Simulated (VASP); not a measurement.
# LiBi (Pm-3m) in VASP: single point with r2SCAN

Aim: the single point of LiBi with r2SCAN.

Everything below comes from runs of VASP 6.6.1. Logs are shortened: lines on timing, memory, paths and dates and some standing lists are left out, and cuts for length are marked.

### 1 The cell of the first run

Symmetry: Pm-3m, No. 221, cubic system. The conventional cell has a = 3.545 Å, b = 3.545 Å, c = 3.545 Å, α = 90.00°, β = 90.00°, γ = 90.00°. Within 4.0 Å of Bi (site symmetry m-3m) lie 8 Li at 3.07 Å and 6 Bi at 3.55 Å. Li (site symmetry m-3m) has 8 Bi at 3.07 Å and 6 Li at 3.55 Å within 4.0 Å.

### 2 Single point, r2SCAN

Contents of POSCAR:

```
LiBi
1.0
    3.5452800000      0.0000000000      0.0000000000
    0.0000000000      3.5452800000      0.0000000000
    0.0000000000      0.0000000000      3.5452800000
Bi Li
1 1
Direct
    0.0000000000      0.0000000000      0.0000000000
    0.5000000000      0.5000000000      0.5000000000
```

Contents of INCAR.step1:

```
  PREC = Accurate
  ENCUT = 830
  ISMEAR = -1
  SIGMA = 0.1
  LREAL = F
  LASPH = T
  NELM = 120
  NBANDS = 16
  GGA = PE
  ALGO = Normal
  EDIFF = 1E-5
  LWAVE = T
  LCHARG = F
  GGA_COMPAT = F
```

Contents of INCAR.step2:

```
  PREC = Accurate
  ENCUT = 830
  EDIFF = 1E-6
  ISMEAR = -1
  SIGMA = 0.1
  LREAL = F
  LASPH = T
  NELM = 120
  ALGO = Normal
  ISIF = 2
  LWAVE = F
  LCHARG = F
  METAGGA = R2SCAN
  LMIXTAU = T
  NBANDS = 16
  ISTART = 1
  GGA_COMPAT = F
```

Contents of KPOINTS:

```
Automatic mesh
0
Gamma
  10 10 10
```

Potentials or basis: VASP PAW PBE potentials, release 64 (Bi_d, Li_sv).

Run with:

```
$ cat potpaw_PBE.64/Bi_d/POTCAR potpaw_PBE.64/Li_sv/POTCAR > POTCAR
$ cp INCAR.step1 INCAR
$ mpirun -np 1 vasp_std > vasp.out
$ cp INCAR.step2 INCAR
$ mpirun -np 1 vasp_std > vasp.out
```

OUTCAR:

```text
PREC = Accurate
   ENCUT = 830
   EDIFF = 1E-6
   ISMEAR = -1
   LREAL = F
   LASPH = T
   NELM = 120
   ISIF = 2
   METAGGA = R2SCAN
   ISTART = 1

 ion  position               nearest neighbor table
   1  0.000  0.000  0.000-   2 3.07   2 3.07   2 3.07   2 3.07   2 3.07   2 3.07   2 3.07   2 3.07

   2  0.500  0.500  0.500-   1 3.07   1 3.07   1 3.07   1 3.07   1 3.07   1 3.07   1 3.07   1 3.07

  LATTYP: Found a simple cubic cell.
 ALAT       =     3.5452800000

  Lattice vectors:

 A1 = (   3.5452800000,   0.0000000000,   0.0000000000)
 A2 = (   0.0000000000,   3.5452800000,   0.0000000000)
 A3 = (   0.0000000000,   0.0000000000,   3.5452800000)

Analysis of symmetry for initial positions (statically):
=====================================================================
 Subroutine PRICEL returns:
 Original cell was already a primitive cell.

 Routine SETGRP: Setting up the symmetry group for a
 simple cubic supercell.

 Subroutine GETGRP returns: Found 48 space group operations
 (whereof 48 operations were pure point group operations)
 out of a pool of 48 trial point group operations.

The static configuration has the point symmetry O_h .

Analysis of symmetry for dynamics (positions and initial velocities):
=====================================================================
 Subroutine PRICEL returns:
 Original cell was already a primitive cell.

 Routine SETGRP: Setting up the symmetry group for a
 simple cubic supercell.

 Subroutine GETGRP returns: Found 48 space group operations
 (whereof 48 operations were pure point group operations)
 out of a pool of 48 trial point group operations.

The dynamic configuration has the point symmetry O_h .

 Subroutine INISYM returns: Found 48 space group operations
 (whereof 48 operations are pure point group operations),
 and found     1 'primitive' translations

----------------------------------------------------------------------------------------

                                     Primitive cell

  volume of cell :      44.5607

  direct lattice vectors                    reciprocal lattice vectors
     3.545280000  0.000000000  0.000000000     0.282065168  0.000000000  0.000000000
     0.000000000  3.545280000  0.000000000     0.000000000  0.282065168  0.000000000
     0.000000000  0.000000000  3.545280000     0.000000000  0.000000000  0.282065168

  length of vectors
     3.545280000  3.545280000  3.545280000     0.282065168  0.282065168  0.282065168

  position of ions in fractional coordinates (direct lattice)
     0.000000000  0.000000000  0.000000000
     0.500000000  0.500000000  0.500000000

  ion indices of the primitive-cell ions
   primitive index   ion index
                 1           1
                 2           2

----------------------------------------------------------------------------------------

 KPOINTS: Automatic mesh

Automatic generation of k-mesh.
 Grid dimensions read from file:
 generate k-points for:   10   10   10

 Generating k-lattice:

  Cartesian coordinates                     Fractional coordinates (reciprocal lattice)
     0.028206517  0.000000000  0.000000000     0.100000000  0.000000000  0.000000000
     0.000000000  0.028206517  0.000000000     0.000000000  0.100000000  0.000000000
     0.000000000  0.000000000  0.028206517     0.000000000  0.000000000  0.100000000

  Length of vectors
     0.028206517  0.028206517  0.028206517

  Shift w.r.t. Gamma in fractional coordinates (k-lattice)
     0.000000000  0.000000000  0.000000000

 Subroutine IBZKPT returns following result:
 ===========================================

 Found     56 irreducible k-points:

 Following reciprocal coordinates:
            Coordinates               Weight
  0.000000  0.000000  0.000000      1.000000
  0.100000  0.000000  0.000000      6.000000
  0.200000  0.000000  0.000000      6.000000
  0.300000  0.000000  0.000000      6.000000
  0.400000  0.000000  0.000000      6.000000
  0.500000  0.000000  0.000000      3.000000
[... 16 lines left out ...]
  0.200000  0.100000  0.100000     24.000000
  0.300000  0.100000  0.100000     24.000000
 [... further k-points ...]
   k-points           NKPTS =     56   k-points in BZ     NKDIM =     56   number of bands    NBANDS=     16
   number of dos      NEDOS =    301   number of ions     NIONS =      2
   total plane-waves  NPLWV =  46656
   dimension x,y,z NGX =    36 NGY =   36 NGZ =   36
   dimension x,y,z NGXF=    72 NGYF=   72 NGZF=   72
   ions per type =               1   1
   NGX,Y,Z   is equivalent  to a cutoff of  16.88, 16.88, 16.88 a.u.
   NGXF,Y,Z  is equivalent  to a cutoff of  33.76, 33.76, 33.76 a.u.
 SYSTEM =  unknown system
   PREC   = accura    normal or accurate (medium, high low for compatibility)
   ISTART =      1    job   : 0-new  1-cont  2-samecut
   ICHARG =      0    charge: 1-file 2-atom 10-const
   ISPIN  =      1    spin polarized calculation?
   LNONCOLLINEAR =      F non collinear calculations
   LSORBIT =      F    spin-orbit coupling
   LASPH  =      T    aspherical Exc in radial PAW
   ENCUT  =  830.0 eV  61.00 Ry    7.81 a.u.   8.33  8.33  8.33*2*pi/ulx,y,z
   NELM   =    120;   NELMIN=  2; NELMDL=  0     # of ELM steps
   EDIFF  = 0.1E-05   stopping-criterion for ELM
   LREAL  =      F    real-space projection
   EDIFFG = 0.1E-04   stopping-criterion for IOM
   NSW    =      0    number of steps for IOM
   IBRION =     -1    ionic relax: 0-MD 1-quasi-New 2-CG
   NFREE  =      0    steps in history (QN), initial steepest desc. (CG)
   ISIF   =      2    stress and relaxation
   ISYM   =      2    0-nonsym 1-usesym 2-fastsym
   POTIM  = 0.5000    time-step for ionic-motion
   TEBEG  =    0.0;   TEEND  =   0.0 temperature during run
   PSTRESS=    0.0 pullay stress
   NELECT =      18.0000    total number of electrons
   NUPDOWN=      -1.0000    fix difference up-down
   EMIN   =  10.00;   EMAX   =-10.00  energy-range for DOS
   EFERMI =   0.00;   METHOD = LEGACY
   ISMEAR =    -1;   SIGMA  =   0.10  broadening in eV -4-tet -1-fermi 0-gaus
   EFERMI_NEDOS =   21; number of points for ismear=-14 and -15
   IALGO  =     38    algorithm
   IMIX   =      4    mixing-type and parameters
     AMIX     =   0.40;   BMIX     =  1.00
     AMIX_MAG =   1.60;   BMIX_MAG =  1.00
  volume/ion in A,a.u.               =      22.28       150.36
  Fermi-wavevector in a.u.,A,eV,Ry     =   1.210176  2.286901 19.926078  1.464525
  Thomas-Fermi vector in A             =   2.345731
   LORBIT       =      0    0 simple, 1 ext, 2 COOP (PROOUT), +10 PAW based schemes
   METAGGA = R2SCAN    functional components
   LHFCALC =     F    Hartree Fock is set to
   AEXX    =    0.0000 exact exchange contribution
   IVDW    =     0    specifies the selected vdW correction
   LEPSILON=     F    determine dielectric tensor
   LRPA    =     F    only Hartree local field effects (RPA)
 non-spin polarized calculation
  energy-cutoff  :      830.00
  volume of cell :       44.56
 maximum number of plane-waves:      2469
 NGX is ok and might be reduce to    36
   NGX = 17   NGY = 17   NGZ = 17

 number of electron      18.0000006 magnetization

 Free energy of the ion-electron system (eV)
  ---------------------------------------------------
  ext. energy  EPLUGINS =         0.00000000
  ---------------------------------------------------
  free energy    TOTEN  =       -61.67617793 eV

  energy without entropy =      -61.65718307  energy(sigma->0) =      -61.66668050

 E-fermi :   6.3224     XC(G=0): -10.2881

 val. band max:        6.2426040245   @ k =   0.1000   0.1000   0.0000
 cond. band min:       6.3325444489   @ k =   0.1000   0.1000   0.1000
 fundamental gap:      0.0899404244
 Fermi energy:         6.3223704404

 k-point     1 :       0.0000    0.0000    0.0000
  band No.  band energies     occupation
      1     -42.4471      2.00000
      2     -17.2037      2.00000
      3     -17.2037      2.00000
      4     -17.0650      2.00000
      5     -17.0650      2.00000
      6     -17.0650      2.00000
[... 8 lines left out ...]
     15      18.8441      0.00000
     16      18.8441      0.00000

 k-point     2 :       0.1000    0.0000    0.0000
  band No.  band energies     occupation
      1     -42.4470      2.00000
      2     -17.2031      2.00000
      3     -17.1903      2.00000
      4     -17.0692      2.00000
      5     -17.0692      2.00000
      6     -17.0647      2.00000
[... 8 lines left out ...]
     15      18.2200      0.00000
     16      18.4328      0.00000

 k-point     3 :       0.2000    0.0000    0.0000
  band No.  band energies     occupation
      1     -42.4467      2.00000
      2     -17.2014      2.00000
      3     -17.1552      2.00000
      4     -17.0802      2.00000
      5     -17.0802      2.00000
      6     -17.0638      2.00000
[... 8 lines left out ...]
     15      16.7708      0.00000
     16      17.6009      0.00000

 k-point     4 :       0.3000    0.0000    0.0000
  band No.  band energies     occupation
      1     -42.4464      2.00000
      2     -17.1993      2.00000
      3     -17.1117      2.00000
      4     -17.0938      2.00000
      5     -17.0938      2.00000
      6     -17.0626      2.00000
[... 8 lines left out ...]
     15      16.5843      0.00000
     16      17.1619      0.00000

 k-point     5 :       0.4000    0.0000    0.0000
  band No.  band energies     occupation
      1     -42.4461      2.00000
      2     -17.1976      2.00000
      3     -17.1047      2.00000
      4     -17.1047      2.00000
      5     -17.0766      2.00000
      6     -17.0617      2.00000
[... 8 lines left out ...]
     15      15.7784      0.00000
     16      16.0211      0.00000

 k-point     6 :       0.5000    0.0000    0.0000
  band No.  band energies     occupation
      1     -42.4460      2.00000
      2     -17.1970      2.00000
      3     -17.1088      2.00000
      4     -17.1088      2.00000
      5     -17.0632      2.00000
      6     -17.0613      2.00000
[... 8 lines left out ...]
     15      14.6381      0.00000
     16      15.8071      0.00000

 k-point     7 :       0.1000    0.1000    0.0000
  band No.  band energies     occupation
      1     -42.4469      2.00000
      2     -17.1961      2.00000
      3     -17.1832      2.00000
      4     -17.0735      2.00000
      5     -17.0690      2.00000
      6     -17.0687      2.00000
[... 8 lines left out ...]
     15      17.8724      0.00000
     16      18.3610      0.00000

 k-point     8 :       0.2000    0.1000    0.0000
  band No.  band energies     occupation
      1     -42.4466      2.00000
      2     -17.1920      2.00000
      3     -17.1503      2.00000
      4     -17.0847      2.00000
      5     -17.0798      2.00000
      6     -17.0679      2.00000
[... 8 lines left out ...]
     15      16.7213      0.00000
     16      17.6447      0.00000

 k-point     9 :       0.3000    0.1000    0.0000
  band No.  band energies     occupation
      1     -42.4463      2.00000
      2     -17.1896      2.00000
      3     -17.1071      2.00000
      4     -17.0985      2.00000
      5     -17.0933      2.00000
      6     -17.0667      2.00000
[... 8 lines left out ...]
     15      16.6988      0.00000
     16      18.2993      0.00000
[... 172 lines left out ...]
 k-point    19 :       0.4000    0.4000    0.0000
  band No.  band energies     occupation
      1     -42.4452      2.00000
      2     -17.1515      2.00000
      3     -17.1352      2.00000
      4     -17.1004      2.00000
      5     -17.1001      2.00000
      6     -17.0012      2.00000
[... 8 lines left out ...]
     15      17.3812      0.00000
     16      17.7832      0.00000

 k-point    20 :       0.5000    0.4000    0.0000
  band No.  band energies     occupation
      1     -42.4451      2.00000
      2     -17.1564      2.00000
      3     -17.1320      2.00000
      4     -17.1043      2.00000
      5     -17.0998      2.00000
      6     -16.9898      2.00000
[... 8 lines left out ...]
     15      16.9525      0.00000
     16      18.0147      0.00000

 k-point    21 :       0.5000    0.5000    0.0000
  band No.  band energies     occupation
      1     -42.4450      2.00000
      2     -17.1614      2.00000
      3     -17.1285      2.00000
      4     -17.1038      2.00000
      5     -17.1038      2.00000
      6     -16.9788      2.00000
[... 8 lines left out ...]
     15      16.1542      0.00000
     16      17.6043      0.00000

 k-point    22 :       0.1000    0.1000    0.1000
  band No.  band energies     occupation
      1     -42.4468      2.00000
      2     -17.1826      2.00000
      3     -17.1826      2.00000
      4     -17.0734      2.00000
      5     -17.0730      2.00000
      6     -17.0730      2.00000
[... 8 lines left out ...]
     15      17.2655      0.00000
     16      17.2655      0.00000

 k-point    23 :       0.2000    0.1000    0.1000
  band No.  band energies     occupation
      1     -42.4465      2.00000
      2     -17.1810      2.00000
      3     -17.1471      2.00000
      4     -17.0844      2.00000
      5     -17.0842      2.00000
      6     -17.0722      2.00000
[... 8 lines left out ...]
     15      15.8546      0.00000
     16      17.1426      0.00000

 k-point    24 :       0.3000    0.1000    0.1000
  band No.  band energies     occupation
      1     -42.4462      2.00000
      2     -17.1790      2.00000
      3     -17.1034      2.00000
      4     -17.0980      2.00000
      5     -17.0980      2.00000
      6     -17.0709      2.00000
[... 8 lines left out ...]
     15      16.9214      0.00000
     16      18.6189      0.00000

 [... further k-points ...]

------------------------ aborting loop because EDIFF is reached ----------------------------------------

  FORCE on cell =-STRESS in cart. coord.  units (eV):
  Direction    XX          YY          ZZ          XY          YZ          ZX
  --------------------------------------------------------------------------------------
  -------------------------------------------------------------------------------------
  Total        0.5135928      0.5135928      0.5135928     -0.0000000      0.0000000      0.0000000
  in kB       18.4662150     18.4662150     18.4662150     -0.0000000      0.0000000      0.0000000
  external PRESSURE =      18.4662150 kB  Pullay stress =       0.0000000 kB

 VOLUME and BASIS-vectors are now :
 -----------------------------------------------------------------------------
  energy-cutoff  :      830.00
  volume of cell :       44.56
      direct lattice vectors                 reciprocal lattice vectors
     3.545280000  0.000000000  0.000000000     0.282065168  0.000000000  0.000000000
     0.000000000  3.545280000  0.000000000     0.000000000  0.282065168  0.000000000
     0.000000000  0.000000000  3.545280000     0.000000000  0.000000000  0.282065168

 POSITION                                       TOTAL-FORCE (eV/Angst)
 -----------------------------------------------------------------------------------
      0.00000      0.00000      0.00000         0.000000      0.000000      0.000000
      1.77264      1.77264      1.77264         0.000000      0.000000      0.000000
 -----------------------------------------------------------------------------------
    total drift:                                0.000000      0.000000      0.000000

  FREE ENERGIE OF THE ION-ELECTRON SYSTEM (eV)
  ---------------------------------------------------
  free  energy   TOTEN  =       -61.6761779269 eV

  energy  without entropy=      -61.6571830693  energy(sigma->0) =      -61.66668050
```

It took 3 min on 1 thread of Intel Xeon Platinum 8375C at 2.90GHz (Ice Lake), shared host; peak memory 0.26 GiB.

What came out:

| Quantity | Value |
| --- | --- |
| Free energy | -61.6762 eV |
| Pressure | 1.8 GPa |
| Band gap on the k mesh | zero (bands 9 and 10 overlap by 5.07 eV) |

Levels at points of the mesh, in eV from the Fermi level:
```
           k point  band 5  band 6  band 7  band 8  band 9  band 10  band 11  band 12  band 13  band 14
(0.00, 0.00, 0.00)  -23.39  -23.39  -13.18    0.87    0.87     0.87     4.63     5.68     5.68    12.52
(0.50, 0.00, 0.00)  -23.39  -23.38  -11.88   -5.30    2.75     2.75     5.21     7.23     7.23     8.26
(0.50, 0.50, 0.00)  -23.43  -23.30  -10.46   -4.18   -4.18     1.88     4.29     8.79     8.79     8.88
(0.50, 0.50, 0.50)  -23.30  -23.30   -9.12   -2.32   -2.32    -2.32     2.08     2.08     2.08     6.72
```

Caveat: the PAW data sets were made with another functional, which shifts forces and pressure a little; spin-orbit coupling is left out, which moves the levels of the heavy elements.

The gap in the log of VASP goes by the Fermi energy; the results here count the filled bands.